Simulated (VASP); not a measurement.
# Y3As2 (an interface model) in VASP: relaxation of the atoms with PBE+D3(BJ)

Aim: the relaxation of the atoms of Y3As2 (an interface model) with PBE+D3(BJ).

All numbers are computed with VASP 6.6.1; they aren't measurements. Logs are shortened: lines on timing, memory, paths and dates and some standing lists are left out, and cuts for length are marked.

### 1 The crystal as given

The cell holds a interface, 5 atoms: a = 3.594 Å, b = 3.594 Å, c = 23.910 Å, α = 90.00°, β = 90.00°, γ = 120.00°.

The cell was built by a generator and needn't be a form met in nature.

### 2 Relaxation of the atoms, PBE+D3(BJ)

INCAR reads:

```
PREC = Accurate ; ENCUT = 520
EDIFF = 1E-6 ; ISMEAR = 1
SIGMA = 0.1 ; LREAL = F
LASPH = T ; NELM = 120
ALGO = Normal ; ISIF = 2
LWAVE = F ; LCHARG = F
LDIPOL = T ; IDIPOL = 3
DIPOL = 0.5 0.5 0.517 ; GGA = PE
IVDW = 12 ; IBRION = 2
NSW = 90 ; EDIFFG = -0.02
KPAR = 2
```

KPOINTS reads:

```
regular mesh
0
Gamma
  11 11 1
```

POSCAR reads:

```
Y3As2
1.0
    3.5936872800      0.0000000000      0.0000000000
   -1.7968436400      3.1122245200      0.0000000000
    0.0000000000      0.0000000000     23.9101451400
Y As
3 2
Selective dynamics
Direct
    0.6666670000      0.3333330000      0.2927627600  F F F
    0.3333330000      0.6666670000      0.4100800100  T T T
    0.6666670000      0.3333330000      0.5273972600  T T T
    0.6666670000      0.3333330000      0.6486846900  T T T
    0.0000000000      1.0000000000      0.7072372400  T T T
```

Potentials or basis: VASP PAW PBE potentials, release 64 (Y_sv, As).

On the command line:

```
$ cat potpaw_PBE.64/Y_sv/POTCAR potpaw_PBE.64/As/POTCAR > POTCAR
$ mpirun -np 2 vasp_std > vasp.out
```

OUTCAR:

```text
PREC = Accurate
   ENCUT = 520
   EDIFF = 1E-6
   ISMEAR = 1
   LREAL = F
   LASPH = T
   NELM = 120
   ISIF = 2
   GGA = PE
   IVDW = 12
   IBRION = 2
   NSW = 90
   EDIFFG = -0.02
 IVDW          = 12

 ion  position               nearest neighbor table
   1  0.667  0.333  0.293-   2 3.49   2 3.49   2 3.49
   2  0.333  0.667  0.410-   1 3.49   3 3.49   1 3.49   3 3.49   1 3.49   3 3.49
   3  0.667  0.333  0.527-   4 2.90   2 3.49   2 3.49   2 3.49
   4  0.667  0.333  0.649-   5 2.50   5 2.50   5 2.50   3 2.90
   5  0.000  0.000  0.707-   4 2.50   4 2.50   4 2.50

  LATTYP: Found a hexagonal cell.
 ALAT       =     3.5936872800
 C/A-ratio  =     6.6533738962

  Lattice vectors:

 A1 = (   3.5936872800,   0.0000000000,   0.0000000000)
 A2 = (  -1.7968436400,   3.1122245200,   0.0000000000)
 A3 = (   0.0000000000,   0.0000000000,  23.9101451400)

Analysis of symmetry for initial positions (statically):
=====================================================================
 Subroutine PRICEL returns:
 Original cell was already a primitive cell.

 Routine SETGRP: Setting up the symmetry group for a
 hexagonal supercell.

 Subroutine GETGRP returns: Found  6 space group operations
 (whereof  6 operations were pure point group operations)
 out of a pool of 24 trial point group operations.

The static configuration has the point symmetry C_3v.

Analysis of symmetry for dynamics (positions and initial velocities):
=====================================================================
 Subroutine PRICEL returns:
 Original cell was already a primitive cell.

 Routine SETGRP: Setting up the symmetry group for a
 hexagonal supercell.

 Subroutine GETGRP returns: Found  6 space group operations
 (whereof  6 operations were pure point group operations)
 out of a pool of 24 trial point group operations.

The dynamic configuration has the point symmetry C_3v.

Analysis of constrained symmetry for selective dynamics:
=====================================================================
 Subroutine PRICEL returns:
 Original cell was already a primitive cell.

 Routine SETGRP: Setting up the symmetry group for a
 hexagonal supercell.

 Subroutine GETGRP returns: Found  6 space group operations
 (whereof  6 operations were pure point group operations)
 out of a pool of 24 trial point group operations.

The constrained configuration has the point symmetry C_3v.

 Subroutine INISYM returns: Found  6 space group operations
 (whereof  6 operations are pure point group operations),
 and found     1 'primitive' translations

----------------------------------------------------------------------------------------

                                     Primitive cell

  volume of cell :     267.4197

  direct lattice vectors                    reciprocal lattice vectors
     3.593687280  0.000000000  0.000000000     0.278265726  0.160656790  0.000000000
    -1.796843640  3.112224520  0.000000000     0.000000000  0.321313579  0.000000000
     0.000000000  0.000000000 23.910145140     0.000000000  0.000000000  0.041823251

  length of vectors
     3.593687280  3.593687317 23.910145140     0.321313583  0.321313579  0.041823251

  position of ions in fractional coordinates (direct lattice)
     0.666667000  0.333333000  0.292762760
     0.333333000  0.666667000  0.410080010
     0.666667000  0.333333000  0.527397260
     0.666667000  0.333333000  0.648684690
     0.000000000  0.000000000  0.707237240

  ion indices of the primitive-cell ions
   primitive index   ion index
                 1           1
                 2           2
                 3           3
                 4           4
                 5           5

----------------------------------------------------------------------------------------

 KPOINTS: regular mesh

Automatic generation of k-mesh.
 Grid dimensions read from file:
 generate k-points for:   11   11    1

 Generating k-lattice:

  Cartesian coordinates                     Fractional coordinates (reciprocal lattice)
     0.025296884  0.014605163  0.000000000     0.090909091  0.000000000  0.000000000
     0.000000000  0.029210325  0.000000000     0.000000000  0.090909091  0.000000000
     0.000000000  0.000000000  0.041823251     0.000000000  0.000000000  1.000000000

  Length of vectors
     0.029210326  0.029210325  0.041823251

  Shift w.r.t. Gamma in fractional coordinates (k-lattice)
     0.000000000  0.000000000  0.000000000

 Subroutine IBZKPT returns following result:
 ===========================================

 Found     16 irreducible k-points:

 Following reciprocal coordinates:
            Coordinates               Weight
  0.000000  0.000000  0.000000      1.000000
  0.090909  0.000000  0.000000      6.000000
  0.181818  0.000000  0.000000      6.000000
  0.272727  0.000000  0.000000      6.000000
  0.363636  0.000000  0.000000      6.000000
  0.454545 -0.000000  0.000000      6.000000
[... 8 lines left out ...]
  0.272727  0.272727  0.000000      6.000000
  0.363636  0.272727  0.000000      6.000000
   k-points           NKPTS =     16   k-points in BZ     NKDIM =     16   number of bands    NBANDS=     25
   number of dos      NEDOS =    301   number of ions     NIONS =      5
   total plane-waves  NPLWV = 141120
   dimension x,y,z NGX =    28 NGY =   28 NGZ =  180
   dimension x,y,z NGXF=    56 NGYF=   56 NGZF=  360
   ions per type =               3   2
   NGX,Y,Z   is equivalent  to a cutoff of  12.95, 12.95, 12.52 a.u.
   NGXF,Y,Z  is equivalent  to a cutoff of  25.91, 25.91, 25.03 a.u.
 SYSTEM =  unknown system
   PREC   = accura    normal or accurate (medium, high low for compatibility)
   ISTART =      0    job   : 0-new  1-cont  2-samecut
   ICHARG =      2    charge: 1-file 2-atom 10-const
   ISPIN  =      1    spin polarized calculation?
   LNONCOLLINEAR =      F non collinear calculations
   LSORBIT =      F    spin-orbit coupling
   LASPH  =      T    aspherical Exc in radial PAW
   ENCUT  =  520.0 eV  38.22 Ry    6.18 a.u.   6.68  6.68 44.46*2*pi/ulx,y,z
   NELM   =    120;   NELMIN=  2; NELMDL= -5     # of ELM steps
   EDIFF  = 0.1E-05   stopping-criterion for ELM
   LREAL  =      F    real-space projection
   EDIFFG = -.2E-01   stopping-criterion for IOM
   NSW    =     90    number of steps for IOM
   IBRION =      2    ionic relax: 0-MD 1-quasi-New 2-CG
   NFREE  =      1    steps in history (QN), initial steepest desc. (CG)
   ISIF   =      2    stress and relaxation
   ISYM   =      2    0-nonsym 1-usesym 2-fastsym
   POTIM  = 0.5000    time-step for ionic-motion
   TEBEG  =    0.0;   TEEND  =   0.0 temperature during run
   PSTRESS=    0.0 pullay stress
   NELECT =      43.0000    total number of electrons
   NUPDOWN=      -1.0000    fix difference up-down
   EMIN   =  10.00;   EMAX   =-10.00  energy-range for DOS
   EFERMI =   0.00;   METHOD = LEGACY
   ISMEAR =     1;   SIGMA  =   0.10  broadening in eV -4-tet -1-fermi 0-gaus
   EFERMI_NEDOS =   21; number of points for ismear=-14 and -15
   IALGO  =     38    algorithm
   IMIX   =      4    mixing-type and parameters
     AMIX     =   0.40;   BMIX     =  1.00
     AMIX_MAG =   1.60;   BMIX_MAG =  1.00
  volume/ion in A,a.u.               =      53.48       360.93
  Fermi-wavevector in a.u.,A,eV,Ry     =   0.890225  1.682282 10.782627  0.792501
  Thomas-Fermi vector in A             =   2.011888
   LORBIT       =      0    0 simple, 1 ext, 2 COOP (PROOUT), +10 PAW based schemes
   GGA     = PE    functional components
   LHFCALC =     F    Hartree Fock is set to
   AEXX    =    0.0000 exact exchange contribution
   IVDW    =    12    specifies the selected vdW correction
   LEPSILON=     F    determine dielectric tensor
   LRPA    =     F    only Hartree local field effects (RPA)
 conjugate gradient relaxation of ions
 non-spin polarized calculation
 Methfessel and Paxton  Order N= 1 SIGMA  =   0.10
  energy-cutoff  :      520.00
  volume of cell :      267.42
 maximum number of plane-waves:      7265
 NGX is ok and might be reduce to    28
   NGX = 13   NGY = 13   NGZ = 89

 dipolmoment           0.000000      0.000000     -0.331519 electrons x Angstroem

--------------------------------------- Ionic step        1  -------------------------------------------

 number of electron      42.9999999 magnetization

 Free energy of the ion-electron system (eV)
  ---------------------------------------------------
  ext. energy  EPLUGINS =         0.00000000
  ---------------------------------------------------
  free energy    TOTEN  =       -27.79580611 eV

  energy without entropy =      -27.80618208  energy(sigma->0) =      -27.79926476

------------------------ aborting loop because EDIFF is reached ----------------------------------------

 Edisp (eV)   -1.45452

 E8    (eV) :    -0.7276

  FORCE on cell =-STRESS in cart. coord.  units (eV):
  Direction    XX          YY          ZZ          XY          YZ          ZX
  --------------------------------------------------------------------------------------
  -------------------------------------------------------------------------------------
  Total      -1.01506    -1.01506     0.24414     0.00000     0.00000     0.00000
  in kB      -6.08148    -6.08148     1.46268     0.00000     0.00000     0.00000
  external pressure =       -3.57 kB  Pullay stress =        0.00 kB
[... 239 lines left out ...]
  energy  without entropy=      -29.2646885959  energy(sigma->0) =      -29.25754747

--------------------------------------- Ionic step        7  -------------------------------------------

 number of electron      43.0000000 magnetization

 dipolmoment           0.000000      0.000000      0.061999 electrons x Angstroem

 Free energy of the ion-electron system (eV)
  ---------------------------------------------------
  ext. energy  EPLUGINS =         0.00000000
  ---------------------------------------------------
  free energy    TOTEN  =       -27.80450505 eV

  energy without entropy =      -27.81549601  energy(sigma->0) =      -27.80816870

 E-fermi :   0.2963     XC(G=0):  -5.7300

 val. band max:        0.2858361536   @ k =   0.1818   0.1818   0.0000
 cond. band min:       0.3092337705   @ k =   0.1818   0.0909   0.0000
 fundamental gap:      0.0233976169
 Fermi energy:         0.2962754907

 k-point     1 :       0.0000    0.0000    0.0000
  band No.  band energies     occupation
      1     -42.7140      2.00000
      2     -42.5030      2.00000
      3     -42.0721      2.00000
      4     -22.8105      2.00000
      5     -22.5765      2.00000
      6     -22.4622      2.00000
[... 437 lines left out ...]
     24       0.7127     -0.00000
     25       0.8209     -0.00000

------------------------ aborting loop because EDIFF is reached ----------------------------------------

 vacuum level on the upper side and lower side of the slab       (xc-potential included)         0.227        -0.814

 Edisp (eV)   -1.45007

 E8    (eV) :    -0.7254

  FORCE on cell =-STRESS in cart. coord.  units (eV):
  Direction    XX          YY          ZZ          XY          YZ          ZX
  --------------------------------------------------------------------------------------
  -------------------------------------------------------------------------------------
  Total      -0.96871    -0.96871    -0.02672     0.00000     0.00000    -0.00000
  in kB      -5.80375    -5.80375    -0.16006     0.00000     0.00000    -0.00000
  external pressure =       -3.92 kB  Pullay stress =        0.00 kB
[... 20 lines left out ...]
  FREE ENERGIE OF THE ION-ELECTRON SYSTEM (eV)
  ---------------------------------------------------
  free  energy   TOTEN  =       -29.2545733973 eV

  energy  without entropy=      -29.2655643591  energy(sigma->0) =      -29.25823705

 reached required accuracy - stopping structural energy minimisation

 vacuum level on the upper side and lower side of the slab         4.258         3.195
```

Run time: 5.8 min. Hardware: 2 MPI ranks of Intel Xeon 6975P-C (Granite Rapids), shared host; peak memory 0.46 GiB.

Results:

- Free energy: -29.2546 eV
- Energy gained by relaxing: 0.8 meV/atom
- Ionic steps: 7
- Band gap on the k mesh: none (metal or under the smearing width)
- Dispersion energy per atom: -0.290 eV

The path:
```csv
step,energy change (eV),largest force (eV/Å),pressure (GPa)
1,0.0000,0.1334,-0.36
2,-0.0013,0.1125,-0.35
3,-0.0026,0.1149,-0.33
4,-0.0018,0.2478,-0.28
5,-0.0029,0.1557,-0.31
6,-0.0036,0.1042,-0.34
7,-0.0042,0.0098,-0.39
```

Final structure:
```
Y As
1.0
     3.59369    0.00000    0.00000
    -1.79684    3.11222    0.00000
     0.00000    0.00000   23.91015
Y As
3 2
Direct
  0.66667 0.33333 0.29276
  0.33333 0.66667 0.40838
  0.66667 0.33333 0.52658
  0.66667 0.33333 0.64940
  0.00000 0.00000 0.70796
```
